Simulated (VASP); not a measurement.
# GeB31N32 (a cell with a defect) in VASP: further runs

GeB31N32 (a cell with a defect) is run at these levels: LDA, PBE, r2SCAN; tasks: single point.

Program: VASP 6.6.1. These are calculated values, not measurements. Logs are shortened: lines on timing, memory, paths and dates and some standing lists are left out, and cuts for length are marked.

## (1) The cell of the first run

The cell holds a defect, 64 atoms: a = 7.212 Å, b = 7.212 Å, c = 7.212 Å, α = 90.00°, β = 90.00°, γ = 90.00°.

## (2) Single point, LDA

INCAR reads:

```
SYSTEM = GeB31N32
PREC = Accurate
ENCUT = 520
EDIFF = 1E-6
ISMEAR = -1
SIGMA = 0.05
LREAL = Auto
LASPH = .TRUE.
NELM = 120
ALGO = Normal
ISIF = 2
LWAVE = .FALSE.
LCHARG = .TRUE.
GGA = CA
LELF = .TRUE.
LVHAR = .TRUE.
NELECT = 266.0
ISYM = 0
NBANDS = 172
GGA_COMPAT = .FALSE.
```

KPOINTS reads:

```
Automatic mesh
0
Gamma
  1 1 1
  0.25 0.25 0.25
```

POSCAR reads:

```
GeB31N32
1.0
    7.2115910000      0.0000000000      0.0000000000
    0.0000000000      7.2115910000      0.0000000000
    0.0000000000      0.0000000000      7.2115910000
B Ge N
31 1 32
Direct
    0.9996290000      0.9999920000      0.9996050000
    0.9997000000      0.0000640000      0.4995730000
    0.9997020000      0.4999710000      0.9996480000
    0.9996550000      0.5000000000      0.4995790000
    0.4996470000      0.0000580000      0.9996680000
    0.4996430000      0.9999990000      0.4996070000
    0.4996380000      0.4999840000      0.9996110000
    0.2486770000      0.2490490000      0.0001440000
    0.2435980000      0.2439470000      0.5000400000
    0.2487650000      0.7508550000      0.9989410000
    0.2434900000      0.7560840000      0.4988800000
    0.7504990000      0.2491410000      0.9989900000
    0.7557340000      0.2438880000      0.4989200000
    0.7506140000      0.7509780000      0.0003690000
    0.7558730000      0.7562270000      0.5005080000
    0.2486790000      0.0005280000      0.2486670000
    0.2487730000      0.9993440000      0.7504560000
    0.2435500000      0.5003970000      0.2435260000
    0.2435510000      0.4992920000      0.7556760000
    0.7504630000      0.9993530000      0.2487560000
    0.7506270000      0.0007810000      0.7505950000
    0.7557120000      0.4992760000      0.2434760000
    0.7558730000      0.5008690000      0.7558370000
    0.0001520000      0.2490510000      0.2486620000
    0.9990370000      0.2491360000      0.7504600000
    0.9989760000      0.7508290000      0.2486880000
    0.0003750000      0.7509620000      0.7505630000
    0.5000760000      0.2439240000      0.2435380000
    0.4989520000      0.2439150000      0.7556680000
    0.4989170000      0.7560870000      0.2434780000
    0.5005290000      0.7562380000      0.7558390000
    0.5001570000      0.5005840000      0.4999870000
    0.1248180000      0.1252000000      0.1247920000
    0.1224530000      0.1227930000      0.6252770000
    0.1224370000      0.6256720000      0.1223910000
    0.1247790000      0.6253140000      0.6249400000
    0.6253320000      0.1228030000      0.1224140000
    0.6249650000      0.1251290000      0.6249150000
    0.6249730000      0.6253170000      0.1247570000
    0.6410510000      0.6413830000      0.6410110000
    0.3748810000      0.3752060000      0.1245980000
    0.3593120000      0.3596400000      0.6399820000
    0.3746210000      0.8777550000      0.1224420000
    0.3749680000      0.8753980000      0.6248900000
    0.8774100000      0.3749730000      0.1224500000
    0.8751020000      0.3753210000      0.6248990000
    0.8750280000      0.8753990000      0.1248660000
    0.8774900000      0.8778860000      0.6253840000
    0.3748760000      0.1249650000      0.3748210000
    0.3746340000      0.1228490000      0.8773480000
    0.3592190000      0.6403910000      0.3591830000
    0.3749630000      0.6253020000      0.8750490000
    0.8773860000      0.1228530000      0.3745750000
    0.8750380000      0.1252570000      0.8750130000
    0.8750780000      0.6253100000      0.3749350000
    0.8775100000      0.6257830000      0.8774740000
    0.1246230000      0.3751930000      0.3748400000
    0.1225120000      0.3749650000      0.8773820000
    0.1224630000      0.8777690000      0.3745570000
    0.1248840000      0.8753960000      0.8750010000
    0.6400780000      0.3595760000      0.3592100000
    0.6249570000      0.3753410000      0.8750430000
    0.6249070000      0.8754140000      0.3749520000
    0.6254380000      0.8778820000      0.8774890000
```

Potentials or basis: VASP PAW LDA potentials, release 64 (B, Ge_d, N).

Command:

```bash
$ cat potpaw_LDA.64/B/POTCAR potpaw_LDA.64/Ge_d/POTCAR potpaw_LDA.64/N/POTCAR > POTCAR
$ mpirun -np 1 vasp_std > vasp.out
```

OUTCAR:

```text
SYSTEM = GeB31N32
   PREC = Accurate
   ENCUT = 520
   EDIFF = 1E-6
   ISMEAR = -1
   LREAL = Auto
   LASPH = .TRUE.
   NELM = 120
   ISIF = 2
   GGA = CA
   NELECT = 266.0
   ISYM = 0

 ion  position               nearest neighbor table
   1  1.000  1.000  1.000-  54 1.56  60 1.56  47 1.56  33 1.56
   2  1.000  0.000  0.500-  59 1.54  53 1.54  48 1.54  34 1.55
   3  1.000  0.500  1.000-  58 1.54  45 1.54  56 1.54  35 1.55
   4  1.000  0.500  0.500-  57 1.56  55 1.56  46 1.56  36 1.56
   5  0.500  0.000  1.000-  43 1.54  50 1.54  64 1.54  37 1.55
   6  0.500  1.000  0.500-  63 1.56  49 1.56  44 1.56  38 1.56
[... 56 lines left out ...]
  63  0.625  0.875  0.375-   6 1.56  20 1.56  15 1.57  30 1.57
  64  0.625  0.878  0.877-  31 1.53   5 1.54  14 1.56  21 1.56

IMPORTANT INFORMATION: All symmetrisations will be switched off!
NOSYMM: (Re-)initialisation of all symmetry stuff for point group C_1.

----------------------------------------------------------------------------------------

                                     Primitive cell

  volume of cell :     375.0535

  direct lattice vectors                    reciprocal lattice vectors
     7.211591000  0.000000000  0.000000000     0.138665656  0.000000000  0.000000000
     0.000000000  7.211591000  0.000000000     0.000000000  0.138665656  0.000000000
     0.000000000  0.000000000  7.211591000     0.000000000  0.000000000  0.138665656

  length of vectors
     7.211591000  7.211591000  7.211591000     0.138665656  0.138665656  0.138665656

  position of ions in fractional coordinates (direct lattice)
     0.999629000  0.999992000  0.999605000
     0.999700000  0.000064000  0.499573000
     0.999702000  0.499971000  0.999648000
     0.999655000  0.500000000  0.499579000
     0.499647000  0.000058000  0.999668000
     0.499643000  0.999999000  0.499607000
[... 56 lines left out ...]
     0.624907000  0.875414000  0.374952000
     0.625438000  0.877882000  0.877489000

  ion indices of the primitive-cell ions
   primitive index   ion index
                 1           1
                 2           2
                 3           3
                 4           4
                 5           5
                 6           6
[... 56 lines left out ...]
                63          63
                64          64

----------------------------------------------------------------------------------------

 KPOINTS: Automatic mesh

Automatic generation of k-mesh.
 Grid dimensions read from file:
 generate k-points for:    1    1    1

 Generating k-lattice:

  Cartesian coordinates                     Fractional coordinates (reciprocal lattice)
     0.138665656  0.000000000  0.000000000     1.000000000  0.000000000  0.000000000
     0.000000000  0.138665656  0.000000000     0.000000000  1.000000000  0.000000000
     0.000000000  0.000000000  0.138665656     0.000000000  0.000000000  1.000000000

  Length of vectors
     0.138665656  0.138665656  0.138665656

  Shift w.r.t. Gamma in fractional coordinates (k-lattice)
     0.250000000  0.250000000  0.250000000

 Subroutine IBZKPT returns following result:
 ===========================================

 Found      4 irreducible k-points:

 Following reciprocal coordinates:
            Coordinates               Weight
  0.250000  0.250000  0.250000      2.000000
 -0.250000  0.250000  0.250000      2.000000
 -0.250000 -0.250000  0.250000      2.000000
  0.250000 -0.250000  0.250000      2.000000
   k-points           NKPTS =      4   k-points in BZ     NKDIM =      4   number of bands    NBANDS=    172
   number of dos      NEDOS =    301   number of ions     NIONS =     64
   total plane-waves  NPLWV = 157464
   dimension x,y,z NGX =    54 NGY =   54 NGZ =   54
   dimension x,y,z NGXF=   108 NGYF=  108 NGZF=  108
   ions per type =              31   1  32
   NGX,Y,Z   is equivalent  to a cutoff of  12.45, 12.45, 12.45 a.u.
   NGXF,Y,Z  is equivalent  to a cutoff of  24.90, 24.90, 24.90 a.u.
 SYSTEM =  GeB31N32
   PREC   = accura    normal or accurate (medium, high low for compatibility)
[... 37 lines left out ...]
 non-spin polarized calculation
  energy-cutoff  :      520.00
  volume of cell :      375.05
 maximum number of plane-waves:     10107
 NGX is ok and might be reduce to    54
   NGX = 27   NGY = 27   NGZ = 27

 number of electron     265.9999909 magnetization

 Free energy of the ion-electron system (eV)
  ---------------------------------------------------
  ext. energy  EPLUGINS =         0.00000000
  ---------------------------------------------------
  free energy    TOTEN  =      -623.10609135 eV

  energy without entropy =     -623.10609135  energy(sigma->0) =     -623.10609135

 E-fermi :   8.6650     XC(G=0): -13.2299

 val. band max:        7.4185985999   @ k =   0.2500  -0.2500   0.2500
 cond. band min:      13.0804029037   @ k =   0.2500   0.2500   0.2500
 fundamental gap:      5.6618043038
 Fermi energy:         8.6649584960

 k-point     1 :       0.2500    0.2500    0.2500
  band No.  band energies     occupation
      1     -16.8949      2.00000
      2     -16.8945      2.00000
      3     -16.8904      2.00000
      4     -16.6774      2.00000
      5     -16.6774      2.00000
      6     -12.1829      2.00000
[... 137 lines left out ...]
    144      15.9970      0.00000
    145      15.9975      0.00000

 k-point     2 :      -0.2500    0.2500    0.2500
  band No.  band energies     occupation
      1     -16.8949      2.00000
      2     -16.8945      2.00000
      3     -16.8904      2.00000
      4     -16.6774      2.00000
      5     -16.6774      2.00000
      6     -12.1833      2.00000
[... 137 lines left out ...]
    144      15.9915      0.00000
    145      15.9934      0.00000

 k-point     3 :      -0.2500   -0.2500    0.2500
  band No.  band energies     occupation
      1     -16.8949      2.00000
      2     -16.8945      2.00000
      3     -16.8904      2.00000
      4     -16.6774      2.00000
      5     -16.6774      2.00000
      6     -12.1833      2.00000
[... 137 lines left out ...]
    144      15.9914      0.00000
    145      15.9934      0.00000

 k-point     4 :       0.2500   -0.2500    0.2500
  band No.  band energies     occupation
      1     -16.8949      2.00000
      2     -16.8945      2.00000
      3     -16.8904      2.00000
      4     -16.6774      2.00000
      5     -16.6774      2.00000
      6     -12.1833      2.00000
[... 137 lines left out ...]
    144      15.9910      0.00000
    145      15.9932      0.00000
 [bands above 145 left out]

------------------------ aborting loop because EDIFF is reached ----------------------------------------

  FORCE on cell =-STRESS in cart. coord.  units (eV):
  Direction    XX          YY          ZZ          XY          YZ          ZX
  --------------------------------------------------------------------------------------
  -------------------------------------------------------------------------------------
  Total       -7.1229879     -7.1308216     -7.1229136     -0.1583488     -0.1415491     -0.1163937
  in kB      -30.4284285    -30.4618933    -30.4281112     -0.6764444     -0.6046785     -0.4972179
  external PRESSURE =     -30.4394777 kB  Pullay stress =       0.0000000 kB

 VOLUME and BASIS-vectors are now :
 -----------------------------------------------------------------------------
  energy-cutoff  :      520.00
  volume of cell :      375.05
      direct lattice vectors                 reciprocal lattice vectors
     7.211591000  0.000000000  0.000000000     0.138665656  0.000000000  0.000000000
     0.000000000  7.211591000  0.000000000     0.000000000  0.138665656  0.000000000
     0.000000000  0.000000000  7.211591000     0.000000000  0.000000000  0.138665656

 POSITION                                       TOTAL-FORCE (eV/Angst)
 -----------------------------------------------------------------------------------
      7.20892      7.21153      7.20874         0.054509      0.055461      0.053966
      7.20943      0.00046      3.60272         0.048462      0.051414      0.071803
      7.20944      3.60559      7.20905         0.050456      0.073166      0.051082
      7.20910      3.60580      3.60276         0.050013      0.050829      0.057682
      3.60325      0.00042      7.20920         0.066197      0.053694      0.048490
      3.60322      7.21158      3.60296         0.049963      0.049411      0.052524
[... 56 lines left out ...]
      4.50657      6.31313      2.70400        -0.044146     -0.033744     -0.048268
      4.51040      6.33093      6.32809        -0.087388     -0.069600     -0.069675
 -----------------------------------------------------------------------------------
    total drift:                               -0.002456     -0.000828     -0.000884

  FREE ENERGIE OF THE ION-ELECTRON SYSTEM (eV)
  ---------------------------------------------------
  free  energy   TOTEN  =      -623.1060913476 eV

  energy  without entropy=     -623.1060913475  energy(sigma->0) =     -623.10609135
```

Wall time 17 min (1 thread of Intel Xeon 8259CL, shared host); peak memory 0.41 GiB.

Results:

- Free energy: -623.1061 eV
- Largest force: 0.316 eV/Å

Forces in eV/Å, atoms in the order of the input:
```
B    0.055  0.055  0.054
B    0.048  0.051  0.072
B    0.050  0.073  0.051
B    0.050  0.051  0.058
B    0.066  0.054  0.048
B    0.050  0.049  0.053
B    0.053  0.056  0.051
B    0.063  0.053  0.060
B    0.035  0.030  0.101
B    0.049  0.058  0.057
B    0.066  0.022  0.015
B    0.059  0.046  0.048
B    0.024  0.061  0.010
B    0.050  0.049  0.045
B    0.074  0.076  0.062
B    0.058  0.063  0.052
B    0.049  0.054  0.058
B    0.037  0.103  0.034
B    0.063  0.012  0.025
B    0.063  0.053  0.047
B    0.047  0.043  0.047
B    0.029  0.015  0.066
B    0.076  0.065  0.073
B    0.064  0.054  0.056
B    0.049  0.045  0.059
B    0.056  0.063  0.056
B    0.049  0.053  0.053
B    0.101  0.032  0.035
B    0.012  0.059  0.025
B    0.013  0.022  0.062
B    0.064  0.071  0.074
Ge   0.022 -0.001  0.040
N   -0.048 -0.054 -0.048
N   -0.018 -0.019 -0.077
N   -0.021 -0.080 -0.021
N   -0.078 -0.048 -0.054
N   -0.081 -0.022 -0.021
N   -0.047 -0.074 -0.044
N   -0.053 -0.049 -0.080
N   -0.184 -0.180 -0.183
N   -0.062 -0.057 -0.055
N    0.013  0.021  0.027
N   -0.061 -0.072 -0.044
N   -0.046 -0.029 -0.047
N   -0.076 -0.056 -0.044
N   -0.038 -0.044 -0.047
N   -0.059 -0.058 -0.042
N   -0.061 -0.068 -0.085
N   -0.061 -0.050 -0.056
N   -0.061 -0.044 -0.072
N    0.011  0.041  0.012
N   -0.042 -0.051 -0.037
N   -0.073 -0.047 -0.056
N   -0.055 -0.038 -0.059
N   -0.036 -0.054 -0.048
N   -0.067 -0.087 -0.067
N   -0.053 -0.052 -0.063
N   -0.045 -0.056 -0.081
N   -0.042 -0.079 -0.057
N   -0.041 -0.058 -0.059
N    0.025  0.025  0.018
N   -0.051 -0.049 -0.034
N   -0.044 -0.034 -0.048
N   -0.087 -0.070 -0.070
```

Levels at points of the mesh, in eV from the Fermi level:
| k point | band 129 | band 130 | band 131 | band 132 | band 133 | band 134 | band 135 | band 136 | band 137 | band 138 |
| --- | --- | --- | --- | --- | --- | --- | --- | --- | --- | --- |
| (0.25, 0.25, 0.25) | -2.14 | -2.08 | -2.08 | -1.29 | -1.29 | 4.42 | 4.42 | 4.43 | 5.53 | 5.75 |

Caveat: the k points lie up to 0.87 Å⁻¹ apart; the cell carries a net charge on a neutralising background, which shifts energy and pressure; the cell is charged against a uniform background, so pressure and absolute levels hang on convention.

## (3) Single point, PBE

INCAR reads:

```
SYSTEM = GeB31N32
ALGO     = Normal         ! electronic algorithm
EDIFF    = 1E-6           ! SCF threshold, eV
ENCUT    = 520            ! plane-wave cutoff, eV
GGA      = PE             ! functional
GGA_COMPAT= .FALSE.      
ISIF     = 2              ! what is computed and relaxed
ISMEAR   = -1             ! smearing method
ISYM     = 0            
LASPH    = .TRUE.         ! aspherical terms in the spheres
LCHARG   = .FALSE.        ! write CHGCAR
LREAL    = Auto         
LWAVE    = .FALSE.        ! write WAVECAR
NBANDS   = 172            ! bands
NELECT   = 266.0        
NELM     = 120            ! most SCF steps
PREC     = Accurate       ! precision mode
SIGMA    = 0.05           ! smearing width, eV
```

KPOINTS is that of step 2.

POSCAR is that of step 2.

Potentials or basis: VASP PAW PBE potentials, release 64 (B, Ge_d, N).

Command:

```bash
$ cat potpaw_PBE.64/B/POTCAR potpaw_PBE.64/Ge_d/POTCAR potpaw_PBE.64/N/POTCAR > POTCAR
$ mpirun -np 1 vasp_std > vasp.out
```

Run time: 18 min. Hardware: 1 thread of Intel Xeon 8259CL, shared host; peak memory 0.5 GiB.

Results (log left out):

| Item | Value |
| --- | --- |
| Free energy | -559.6426 eV |
| Largest force | 0.234 eV/Å |

Forces on the atoms (eV/Å):
```
B    0.055  0.056  0.055
B    0.049  0.052  0.072
B    0.051  0.074  0.051
B    0.051  0.052  0.058
B    0.067  0.054  0.049
B    0.051  0.050  0.053
B    0.054  0.056  0.052
B    0.067  0.057  0.059
B    0.033  0.028  0.081
B    0.053  0.055  0.059
B    0.066  0.023  0.035
B    0.057  0.050  0.050
B    0.025  0.060  0.030
B    0.047  0.046  0.044
B    0.076  0.079  0.041
B    0.062  0.062  0.055
B    0.053  0.056  0.055
B    0.035  0.083  0.032
B    0.063  0.033  0.026
B    0.060  0.055  0.051
B    0.044  0.043  0.044
B    0.030  0.035  0.066
B    0.078  0.045  0.076
B    0.063  0.058  0.059
B    0.050  0.049  0.056
B    0.058  0.061  0.060
B    0.048  0.050  0.050
B    0.081  0.030  0.034
B    0.032  0.058  0.026
B    0.034  0.024  0.062
B    0.043  0.074  0.077
Ge   0.024  0.001  0.042
N   -0.051 -0.056 -0.050
N   -0.025 -0.026 -0.066
N   -0.028 -0.069 -0.028
N   -0.070 -0.051 -0.058
N   -0.070 -0.029 -0.028
N   -0.050 -0.065 -0.047
N   -0.056 -0.052 -0.071
N   -0.137 -0.133 -0.136
N   -0.061 -0.055 -0.046
N   -0.035 -0.027  0.076
N   -0.074 -0.066 -0.052
N   -0.044 -0.039 -0.050
N   -0.069 -0.069 -0.052
N   -0.048 -0.042 -0.050
N   -0.057 -0.057 -0.044
N   -0.054 -0.062 -0.074
N   -0.059 -0.042 -0.054
N   -0.073 -0.051 -0.066
N   -0.038  0.089 -0.036
N   -0.040 -0.054 -0.048
N   -0.067 -0.055 -0.069
N   -0.053 -0.040 -0.057
N   -0.047 -0.057 -0.046
N   -0.061 -0.076 -0.060
N   -0.045 -0.051 -0.061
N   -0.053 -0.068 -0.076
N   -0.049 -0.073 -0.069
N   -0.043 -0.056 -0.057
N    0.073 -0.023 -0.030
N   -0.054 -0.047 -0.045
N   -0.047 -0.044 -0.047
N   -0.077 -0.063 -0.063
```

Levels at points of the mesh, in eV from the Fermi level:
| k point | band 130 | band 131 | band 132 | band 133 | band 134 | band 135 | band 136 | band 137 |
| --- | --- | --- | --- | --- | --- | --- | --- | --- |
| (0.25, 0.25, 0.25) | -2.10 | -2.10 | -1.31 | -1.31 | 4.51 | 4.51 | 4.52 | 5.61 |

Caveat: the k points lie up to 0.87 Å⁻¹ apart; the cell carries a net charge on a neutralising background, which shifts energy and pressure; the cell is charged against a uniform background, so pressure and absolute levels hang on convention.

(Part 1 of 2 ends here.)
